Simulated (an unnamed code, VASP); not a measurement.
# SnO2: VASP beside the unnamed code

Aim: how closely do two programs agree when they are given the same cell, functional and k mesh? The cell is taken from a series of runs on this material, whose earlier steps may have relaxed, scaled, displaced or heated it; both programs get it as it stands.

Method: plane waves, with VASP 6.6.1 beside it; PBE0, in the unnamed code.

## (1) Set-up

The cell holds 3 atoms: 1 Sn and 2 O. Its edges and angles: a = 3.063 Å, b = 3.063 Å, c = 28.100 Å, α = 90.0°, β = 90.0°, γ = 120.0°. Vacuum lies along c.

## (2) the unnamed code: single point, PBE0

The unnamed code runs on its PAW soft_1 files.

With cell and atoms fixed, the geometry can't cause a difference; cores, projectors, grids and the points listed under the comparison can.

input.yaml reads:

```yaml
crystal:
  lattice:
    - [3.0633657874, 0.0, 0.0]
    - [-1.5316828937, 2.652952593, 0.0]
    - [0.0, 0.0, 28.1]
  atoms:
    - { symbol: Sn, position: [0.3333333333, 0.6666666667, 0.5] }
    - { symbol: O, position: [0.6666666667, 0.3333333333, 0.5434533073] }
    - { symbol: O, position: [0.6666666667, 0.3333333333, 0.4565466927] }
  periodic: [true, true, false]
kpoints:
  mp_grid: { grid: [6, 6, 1] }
  band_path:
    path: [[0.0, 0.0, 0.0], [0.5, 0.0, 0.0], [0.3333333333, 0.3333333333, 0.0]]
    npoints: 1
hamiltonian:
  xc: pbe0
  pseudopotentials: { kind: paw, paw: { folder: soft_1 } }
scf:
  occupations: { method: fixed }
  n_extra_bands: 5
output:
  eigenvalues: true
```

Command:

```bash
$ dft run input.yaml --threads 8 --pin off --max-ram 17510MiB --backend cpu --events-out ev --progress --plain --runs-dir out
```

Numbers of over 12 decimals in the logs are rounded to 6 here.

What it wrote:

```text
scf.n_extra_bands = 5 over 13 filled bands (N_el = 26.0): the run solves 18 bands
Engine: dft, aarch64-unknown-linux-gnu
Pseudopotentials: kind: paw
Pseudopotential: Sn, paw, valence charge 14, recommended cutoff 420 eV (normal), soft_1/Sn.paw
Pseudopotential: O, paw, valence charge 6, recommended cutoff 420 eV (normal), soft_1/O.paw
Functional definition: PBE0
  parameter a = 0.25
  parameter kappa = 0.804
  parameter beta = 0.066725
  exchange = (1 - a)*pbe_x(kappa = kappa, mu = beta*pi^2/3) + a*exact_x
  correlation = pbe_c(beta = beta)
davidson cushion auto → on  (no smearing: the cushion is to keep the highest requested band from converging to the state above it; pin scf.eigensolver.cushion to override)
Crystal: 3 atoms, lattice volume = 228.368 Å³
Basis set: ecut = 420 eV, 4437 PW (Γ)
Bands: 18, of which v1, the nominal top of the filled ones, is band 13 counted from 1 (12 counted from 0)
Symmetry: 12 space group operations
Space group: P-6m2 (ITA 187), of the structure as read, at distance tolerance 6.1e-5 Å
k-points: 7 of 36 (time reversal used)
Non-local potential: Sn, projectors of the file, l = 0: 2, l = 1: 2, l = 2: 2, l = 3: 1
Non-local potential: O, projectors of the file, l = 0: 2, l = 1: 2, l = 2: 1
PAW form: soft (Blöchl's): semilocal exchange-correlation on the pseudo side does not see the compensation charge
PAW frozen core: Sn, regenerated for the run's functional, and the local potential with it (the file was generated under x = pbe(κ = 0.804, μ = 0.219515), c = pbe(β = 0.066725))
PAW frozen core: O, regenerated for the run's functional, and the local potential with it (the file was generated under x = pbe(κ = 0.804, μ = 0.219515), c = pbe(β = 0.066725))
PAW one-centre angular grid: Sn, 590 points (default); XC on 64 Gauss nodes
PAW one-centre angular grid: O, 110 points (default); XC on 64 Gauss nodes
Initial density: superposition of atomic densities (neutral atoms: chi_scale 0, normalization atom)
Initial wavefunctions: pseudopotential atomic-orbital guess
Functional: x = pbe(κ = 0.804, μ = 0.219515), c = pbe(β = 0.066725), warm-up for x = 0.75 pbe(κ = 0.804, μ = 0.219515) + 0.25 exact, c = pbe(β = 0.066725)
iter 1 solved again at ethr=4.32e-2 eV; its pass at ethr=1.00e-1 eV (dr2=1.12e1 eV) is discarded
SCF iter   1: F=—  HF=-7160.071903 eV  |F-HF|=—  |Δ(HF+E_count)|=         —  Δρ=6.43e-2  dr2=1.12e1  ethr=4.32e-2  ⟨swp⟩=4.1  Hψ=724  notcnv=0
preconditioner: auto → none  [insulator: Δε(μ)=2.566 eV  Ē_g=19.749 eV  n_scr=16 (ndim 8)  ℏωp=12.5 eV  f_vac=0.795]
SCF iter   2: F=—  HF=-7158.461386 eV  |F-HF|=—  |Δ(HF+E_count)|=    1.61e0  Δρ=5.33e-2  dr2=5.11e0  ethr=4.29e-2  ⟨swp⟩=4.9  Hψ=376  notcnv=0
iter 3 solved again at ethr=4.29e-4 eV; its pass at ethr=1.97e-2 eV (dr2=1.11e-1 eV) is discarded
SCF iter   3: F=—  HF=-7157.149405 eV  |F-HF|=—  |Δ(HF+E_count)|=    1.31e0  Δρ=1.02e-2  dr2=1.13e-1  ethr=4.29e-4  ⟨swp⟩=4.7  Hψ=672  notcnv=0  defer=11
SCF iter   4: F=—  HF=-7157.136742 eV  |F-HF|=—  |Δ(HF+E_count)|=   1.27e-2  Δρ=1.28e-3  dr2=4.42e-3  ethr=4.29e-4  ⟨swp⟩=3.7  Hψ=312  notcnv=0  defer=4
SCF iter   5: F=—  HF=-7157.135376 eV  |F-HF|=—  |Δ(HF+E_count)|=   1.37e-3  Δρ=4.58e-4  dr2=3.97e-4  ethr=1.70e-5  ⟨swp⟩=5.1  Hψ=389  notcnv=0  defer=6
SCF iter   6: F=—  HF=-7157.135315 eV  |F-HF|=—  |Δ(HF+E_count)|=   6.10e-5  Δρ=1.71e-4  dr2=6.61e-5  ethr=1.53e-6  ⟨swp⟩=4.7  Hψ=411  notcnv=0  defer=5
SCF iter   7: F=-7157.135287 eV  HF=-7157.135290 eV  |F-HF|=3.12e-6  |Δ(HF+E_count)|=   2.50e-5  Δρ=5.40e-5  dr2=6.46e-6  ethr=2.54e-7  ⟨swp⟩=3.9  Hψ=344  notcnv=0  defer=6
SCF 1 stopped early in 7 iterations: F = -7157.135287 eV  dr2 = 6.46e-6
  greatest PAW one-centre occupation: 0.995 electrons in one spin orbital (limit 2), on the Sn atom at site 0 (counted from 0), in its partial waves of l = 2
Initial density: handed on by an earlier stage of this run
Initial wavefunctions: those handed on with the density
Functional: x = 0.75 pbe(κ = 0.804, μ = 0.219515) + 0.25 exact, c = pbe(β = 0.066725)
Frozen-core exchange: fock
SCF iter   1: F=—  HF=-7159.910859 eV  |F-HF|=—  |Δ(HF+E_count)|=         —  Δρ=4.21e-3  dr2=4.93e-2  ethr=2.49e-7  ⟨swp⟩=16.3  Hψ=905  notcnv=0
preconditioner: auto → none  [insulator: Δε(μ)=2.822 eV  Ē_g=22.855 eV  n_scr=16 (ndim 8)  ℏωp=12.5 eV  f_vac=0.807]
SCF iter   2: F=—  HF=-7159.893889 eV  |F-HF|=—  |Δ(HF+E_count)|=   1.70e-2  Δρ=9.50e-4  dr2=4.83e-3  ethr=2.49e-7  ⟨swp⟩=8.1  Hψ=651  notcnv=0  defer=5
SCF iter   3: F=—  HF=-7159.911449 eV  |F-HF|=—  |Δ(HF+E_count)|=   1.76e-2  Δρ=5.96e-4  dr2=1.02e-3  ethr=2.49e-7  ⟨swp⟩=6.7  Hψ=588  notcnv=0  defer=3
SCF iter   4: F=—  HF=-7159.911195 eV  |F-HF|=—  |Δ(HF+E_count)|=   2.54e-4  Δρ=1.10e-4  dr2=7.02e-5  ethr=2.49e-7  ⟨swp⟩=4.6  Hψ=454  notcnv=0  defer=1
SCF iter   5: F=-7159.911516 eV  HF=-7159.911518 eV  |F-HF|=2.78e-6  |Δ(HF+E_count)|=   3.24e-4  Δρ=9.09e-5  dr2=8.24e-6  ethr=9.96e-8  ⟨swp⟩=5.1  Hψ=503  notcnv=0
SCF 2 stopped early in 5 iterations: F = -7159.911516 eV  dr2 = 8.24e-6
hybrid outer 1: dexx = +2.020e-2 eV, tail = 6.31e-5 eV
Frozen-core exchange: fock
SCF iter   1: F=—  HF=-7159.911213 eV  |F-HF|=—  |Δ(HF+E_count)|=         —  Δρ=2.96e-5  dr2=1.15e-6  ethr=1.21e-6  ⟨swp⟩=2.7  Hψ=291  notcnv=0
preconditioner: auto → none  [insulator: Δε(μ)=2.762 eV  Ē_g=22.932 eV  n_scr=16 (ndim 8)  ℏωp=12.5 eV  f_vac=0.809]
SCF iter   2: F=—  HF=-7159.911214 eV  |F-HF|=—  |Δ(HF+E_count)|=   1.63e-6  Δρ=1.47e-5  dr2=2.68e-7  ethr=3.82e-9  ⟨swp⟩=6.3  Hψ=553  notcnv=0
SCF iter   3: F=-7159.911214 eV  HF=-7159.911214 eV  |F-HF|=3.05e-9  |Δ(HF+E_count)|=   1.44e-8  Δρ=6.14e-6  dr2=3.71e-8  ethr=7.85e-10  ⟨swp⟩=3.4  Hψ=306  notcnv=0  defer=2
SCF 3 converged in 3 iterations: F = -7159.911214 eV  dr2 = 3.71e-8
hybrid outer 2: dexx = +8.616e-7 eV, tail = 1.03e-7 eV, Δε = 3.32e-3 eV (about 1.93e-4 eV left of the loop's levels)
the search or the solves at the SCF's close seem to have found levels that the self-consistency loop had missed (the run counts 1). By its estimate they hold under 1e-12 electrons; where the run keeps them, the occupations were computed again with them
NSCF: frozen V_eff on 3 k-points
hybrid SCF converged: 2 outer / 8 inner (+7 warm-up), last move |dexx| = 8.62e-7 eV, tail = 1.03e-7 eV
Stability not checked: this state was not tested for a lower state beside it, because the functional holds exact exchange (a hybrid, or Hartree-Fock), whose exchange loop this test does not read (fock_operator; see scf.lower_state_search)
Free energy (F): -7159.911214 eV
Frozen-core exchange: fock
Harris-Foulkes:  -7159.911214 eV  (|F-HF|=3.05e-9)
Internal energy: -7159.911214 eV  (E = F + TS)
E sigma→0 (E₀):  -7159.911214 eV
Fermi energy:    -10.168299 eV
--- Per-component energies (eV) ---
  E_band       = -593.003518
  E_kinetic    = 506.473915
  E_local      = -46087.003145  (includes V_loc(G=0)·N_el)
  E_nonlocal   = 244.814760
  E_hartree    = 22740.568269
  E_xc         = -206.580406
  E_vxc        = -202.230836  (∫ρ·V_xc dr)
  E_exx        = -85.721187  (= α·E_x^exact, valence–valence)
  E_paw        = -4676.293810  (= ΣΔE_a)
  E_vpaw       = -364.753571  (= ΣTr[D̂ρ^β])
  E_aug_tail   = 0.001707  (compensation charges beyond the density's cutoff)
  E_ewald      = 20403.606976
  E_core_change = 0.221707  (= ΣΔE_core)
  E_smearing   = -0.000000  (= −TS)
  E_closure    = -0.000000  (closes the sum)
  Σ components = -7159.911214   (vs F -7159.911214, Δ=1.82e-12)
--- Band table (eV; the first three rows and the last of 7) ---
  k-point 0: bands = [... 9 lower, -11.3984, -10.9279, -10.8392, -10.8392, -7.4064, -1.8206, -0.0398, 0.1125, ... 1 higher]
  k-point 1: bands = [... 9 lower, -11.8431, -11.7979, -10.8925, -10.7544, -6.0480, -0.5654, 0.4700, 0.7322, ... 1 higher]
  k-point 2: bands = [... 9 lower, -13.3822, -12.5414, -10.9941, -10.4146, -4.5035, -1.8218, 1.4585, 2.2083, ... 1 higher]
  k-point 6: bands = [... 9 lower, -13.5900, -13.4851, -12.1285, -10.1683, -2.8611, -2.5448, 2.7454, 3.4496, ... 1 higher]
  the weakly bound empty levels are not read free of the cell's end (exact_exchange)
```

It took 12 s on 8 threads of Arm Neoverse V2, shared host; peak memory 2.4 GiB.

In the SCF lines HF is the Harris–Foulkes energy and dr2 the Hartree energy of the density residual, in eV; the loop may stop once dr2 is under the threshold and the program's other checks hold. Hψ counts applications of the Hamiltonian.

## (3) VASP: single point, PBE0

The same cell, functional and mesh now go to VASP, with its own data sets.

Lines of VASP's logs that name or quote its potential files are left out.

The run reads the wave functions of an earlier VASP run, which isn't shown here.

INCAR reads:

```
SYSTEM = SnO2
PREC = Accurate
ENCUT = 520
EDIFF = 1E-06
NELM = 100
ISMEAR = 0
SIGMA = 0.01
LREAL = .FALSE.
ALGO = Normal
LHFCALC = .TRUE.
AEXX = 0.25
GGA = PE
LASPH = .TRUE.
NBANDS = 19
PRECFOCK = Fast
LORBIT = 11
LWAVE = .FALSE.
LCHARG = .FALSE.
KPAR = 4
NCORE = 2
ISIF = 2
LDIPOL = .TRUE.
IDIPOL = 3
DIPOL = 0.5 0.5 0.5
LVHAR = .TRUE.
```

POSCAR reads:

```
SnO2
1.0
    3.0633657874      0.0000000000      0.0000000000
   -1.5316828937      2.6529525930      0.0000000000
    0.0000000000      0.0000000000     28.1000000000
Sn O
1 2
Direct
    0.3333333333      0.6666666667      0.5000000000
    0.6666666667      0.3333333333      0.5434533073
    0.6666666667      0.3333333333      0.4565466927
```

KPOINTS reads:

```
Automatic mesh
0
Gamma
6 6 1
0 0 0
```

The projector-augmented-wave data sets are Sn_d and O (PBE family, release 64).

Command:

```bash
$ mpirun -np 8 vasp_std
```

What it wrote:

```text
[banner, memory and clock lines left out]
running    8 mpi-ranks, on    1 nodes
 distrk:  each k-point on    2 cores,    4 groups
 distr:  one band on    2 cores,    1 groups

 POSCAR found type information on POSCAR SnO
 POSCAR found :  2 types and       3 ions
 LDA part: xc-table for (Slater+PW92), standard interpolation
 found WAVECAR, reading the header
 POSCAR, INCAR and KPOINTS ok, starting setup
 FFT: planning ... GRIDC
 FFT: planning ... GRID_SOFT
 FFT: planning ... GRID
 reading WAVECAR
 the WAVECAR file was read successfully
 initial charge from wavefunction
 entering main loop
       N       E                     dE             d eps       ncg     rms          rms(c)
DAV:   1    -0.228964263569E+02   -0.22896E+02   -0.71443E-01   354   0.810E+00    0.979E-01
DAV:   2    -0.229077813967E+02   -0.11355E-01   -0.62939E-02   336   0.270E+00    0.808E-01
DAV:   3    -0.229036600812E+02    0.41213E-02   -0.11300E-02   421   0.124E+00    0.550E-01
DAV:   4    -0.229029958767E+02    0.66420E-03   -0.25295E-03   411   0.399E-01    0.327E-01
DAV:   5    -0.229026582849E+02    0.33759E-03   -0.47005E-04   392   0.221E-01    0.179E-01
DAV:   6    -0.229025856705E+02    0.72614E-04   -0.13180E-04   306   0.974E-02    0.103E-01
DAV:   7    -0.229025718171E+02    0.13853E-04   -0.20407E-05   330   0.504E-02    0.620E-02
DAV:   8    -0.229025741402E+02   -0.23231E-05   -0.88691E-06   378   0.326E-02    0.373E-02
DAV:   9    -0.229025803478E+02   -0.62076E-05   -0.25795E-06   303   0.155E-02    0.223E-02
DAV:  10    -0.229025864680E+02   -0.61202E-05   -0.14251E-06   314   0.105E-02    0.133E-02
DAV:  11    -0.229025912592E+02   -0.47912E-05   -0.53407E-07   298   0.630E-03    0.812E-03
DAV:  12    -0.229025949352E+02   -0.36760E-05   -0.34515E-07   298   0.460E-03    0.510E-03
DAV:  13    -0.229025977980E+02   -0.28628E-05   -0.21319E-07   298   0.322E-03    0.337E-03
DAV:  14    -0.229025999492E+02   -0.21512E-05   -0.14502E-07   298   0.246E-03    0.239E-03
DAV:  15    -0.229026013809E+02   -0.14316E-05   -0.10214E-07   293   0.188E-03    0.184E-03
DAV:  16    -0.229026024798E+02   -0.10989E-05   -0.79537E-08   301   0.149E-03    0.153E-03
DAV:  17    -0.229026033039E+02   -0.82407E-06   -0.61169E-08   293   0.123E-03
   1 F= -.22902603E+02 E0= -.22902603E+02  d E =-.276223E-13
```

Parts of OUTCAR (step 3):

```text
ion  position               nearest neighbor table
   1  0.333  0.667  0.500-   2 2.15   3 2.15   2 2.15   3 2.15   2 2.15   3 2.15
   2  0.667  0.333  0.543-   1 2.15   1 2.15   1 2.15
   3  0.667  0.333  0.457-   1 2.15   1 2.15   1 2.15

  LATTYP: Found a hexagonal cell.
 ALAT       =     3.0633657874
 C/A-ratio  =     9.1729169646

 Subroutine GETGRP returns: Found 12 space group operations
 (whereof 12 operations were pure point group operations)

The static configuration has the point symmetry D_3h.

 Found      7 irreducible k-points:

   k-points           NKPTS =      7   k-points in BZ     NKDIM =     36   number of bands    NBANDS=     19

   dimension x,y,z NGX =    24 NGY =   24 NGZ =  210
   dimension x,y,z NGXF=    48 NGYF=   48 NGZF=  420

   ENCUT  =  520.0 eV  38.22 Ry    6.18 a.u.   5.70  5.70 52.25*2*pi/ulx,y,z

   NELECT =      26.0000    total number of electrons

 k-points in reciprocal lattice and weights: Automatic mesh
   0.00000000  0.00000000  0.00000000       0.028
   0.16666667  0.00000000  0.00000000       0.167
   0.33333333  0.00000000  0.00000000       0.167
   0.50000000  0.00000000  0.00000000       0.083
   0.16666667  0.16666667  0.00000000       0.167
   0.33333333  0.16666667  0.00000000       0.333
   0.33333333  0.33333333  0.00000000       0.056

  exchange ACFDT corr.  =         0.00000000  see jH, gK, PRB 81, 115126

 dipolmoment           0.000000      0.000000      0.000000 electrons x Angstroem

 average (electrostatic) potential at core
       1-106.1001       2 -73.7121       3 -73.7121

 E-fermi :  -7.7799

 k-point     1 :       0.0000    0.0000    0.0000
  band No.  band energies     occupation
    ...
      9      -9.0783      2.00000
     10      -9.0783      2.00000
     11      -8.5849      2.00000
     12      -8.5119      2.00000
     13      -8.5119      2.00000
     14      -5.0847      0.00000
     15       0.5158      0.00000
     16       2.2853      0.00000
     17       2.4723      0.00000
     18       2.5597      0.00000
    ...

 k-point     2 :       0.1667    0.0000    0.0000
  band No.  band energies     occupation
    ...
      9     -10.3811      2.00000
     10      -9.5149      2.00000
     11      -9.4763      2.00000
     12      -8.5652      2.00000
     13      -8.4135      2.00000
     14      -3.7264      0.00000
     15       1.7748      0.00000
     16       2.8242      0.00000
     17       3.0820      0.00000
     18       3.0852      0.00000
    ...

 k-point     3 :       0.3333    0.0000    0.0000
  band No.  band energies     occupation
    ...
      9     -11.4738      2.00000
     10     -11.0559      2.00000
     11     -10.2185      2.00000
     12      -8.6674      2.00000
     13      -8.0741      2.00000
     14      -2.1858      0.00000
     15       0.4952      0.00000
     16       3.8008      0.00000
     17       4.5726      0.00000
     18       4.8305      0.00000
    ...

  Total       -0.3670448     -0.3670448     -1.6199025      0.0000000      0.0000000      0.0000000
  in kB       -2.5751050     -2.5751050    -11.3648786      0.0000000      0.0000000      0.0000000
  external PRESSURE =      -5.5050295 kB  Pullay stress =       0.0000000 kB

  energy-cutoff  :      520.00
  volume of cell :      228.37
      direct lattice vectors                 reciprocal lattice vectors
     3.063365787  0.000000000  0.000000000     0.326438326  0.188469255  0.000000000
    -1.531682894  2.652952593  0.000000000     0.000000000  0.376938511  0.000000000
     0.000000000  0.000000000 28.100000000     0.000000000  0.000000000  0.035587189

 POSITION                                       TOTAL-FORCE (eV/Angst)
 -----------------------------------------------------------------------------------
     -0.00000      1.76864     14.05000        -0.000000     -0.000000      0.000000
      1.53168      0.88432     15.27104         0.000000      0.000000     -0.626600
      1.53168      0.88432     12.82896         0.000000     -0.000000      0.626600
 -----------------------------------------------------------------------------------
    total drift:                                0.000000     -0.000001      0.000000

  FREE ENERGIE OF THE ION-ELECTRON SYSTEM (eV)
  ---------------------------------------------------
  free  energy   TOTEN  =       -22.9026033039 eV

  energy  without entropy=      -22.9026033039  energy(sigma->0) =      -22.90260330

 vacuum level on the upper side and lower side of the slab         2.307         2.307

 total charge
# of ion       s       p       d       tot
------------------------------------------
    1        0.922   1.075  10.290  12.288
    2        1.593   3.388   0.000   4.981
    3        1.593   3.388   0.000   4.981
--------------------------------------------------
tot          4.108   7.851  10.290  22.249

[... 3 further parts left out ...]
```

The gap is read on the k-mesh alone, so it is an upper bound where the band edges lie off the mesh. The k-mesh is coarse for unscreened exact exchange, which converges slowly with it.

## (4) Differences

Known differences besides the potentials themselves: exact exchange at q = 0 is treated differently, which shows on coarse meshes; VASP keeps PBE cores, the unnamed code makes them for the functional; fixed occupations in the unnamed code, narrow Gaussian smearing in VASP; the unnamed code cuts the interaction across the vacuum, VASP repeats the sheet with a dipole correction (LDIPOL); the cutoff is 420 eV in the unnamed code and 520 eV in VASP; VASP takes a coarser grid for exact exchange (PRECFOCK = Fast). Total energies have different zeros and are not compared.

The two programs side by side:

```
              quantity  unnamed  VASP  difference
gap on the k mesh (eV)   2.762  2.743      +0.019
```

A gap on the mesh is an upper bound, since the band edges may lie between its points. Where the cell holds vacuum, a pressure given here is an average over it and none of the material.

## (5) Results

| Item | Value |
| --- | --- |
| difference in gap on the k mesh (single point, PBE0) | 0.019 eV |

What this shows: The difference in gap on the k mesh is 0.019 eV (single point, PBE0), within the 0.08 eV picked in this series as the mark of a large difference. Such differences can come from data sets, numerical settings and the points named under the comparisons, not from the functional's error against experiment.

[Lines on the potential files, build, host, timing and source positions are cut from VASP's logs without a mark.]

[Logs are printed without paths, hosts, clocks, repeated set-up lines and the standing remarks that a program may print on its own settings, such as how far it seeks lower states.]

[Hosts, paths, dates, database ids (printed as entryN), source tags and the programs' standing remarks are cut or masked in the printed files.]

[VASP runs that did not converge can be left out without a line of their own.]
